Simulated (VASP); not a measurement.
Method: PBEsol GGA, VASP's PBE PAW potentials (set 64) (plane waves; VASP).

Gaps are without spin-orbit coupling.

volume per atom: 27.00 Å³/atom
band gap (over mesh and band path): 0.18 eV
smallest direct gap (over mesh and band path): 0.18 eV

Task: Which relaxed crystal gives these values?
A. N, P4_2/mnm (136)
B. VCu3S4, P-43m (215)
C. Pb2SeS, R-3m (166)
D. AlN, P6_3mc (186)

Result: C, Pb2SeS, R-3m (166)
